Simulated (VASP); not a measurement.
# FeS$_{2}$ (marcasite): computed properties

Method: r2SCAN meta-GGA, VASP's PBE PAW potentials (set 64) (plane waves; VASP).

```yaml
space_group: Pnnm (58)
cell: a = 4.427 Å, b = 5.400 Å, c = 3.379 Å, α = β = γ = 90.00°
volume_per_atom: 13.46 Å³/atom
band gap (over mesh and band path): 1.33 eV
smallest direct gap (over mesh and band path): 1.69 eV
band_edge_character: indirect, Γ-X at 0.75 to T
density: 4.93 g/cm³
```

```cif
data_Fe2S4
_chemical_formula_sum 'Fe2 S4'
_space_group_name_H-M_alt 'Pnnm'
_space_group_IT_number 58
_space_group_name_Hall '-P 2 2n'
_cell_length_a 4.42679
_cell_length_b 5.39979
_cell_length_c 3.37923
_cell_angle_alpha 90.000
_cell_angle_beta 90.000
_cell_angle_gamma 90.000
loop_
_atom_site_label
_atom_site_type_symbol
_atom_site_symmetry_multiplicity
_atom_site_Wyckoff_symbol
_atom_site_fract_x
_atom_site_fract_y
_atom_site_fract_z
_atom_site_occupancy
Fe1 Fe 2 a 0.00000 0.00000 0.00000 1
S1 S 4 g 0.19997 0.37847 0.00000 1
```

The path is coarsely sampled, so an indirect gap can come out somewhat too large.

The compound is FeS2 in the marcasite structure. It was relaxed first. Symmetry was kept, so distortions that lower it aren't found.
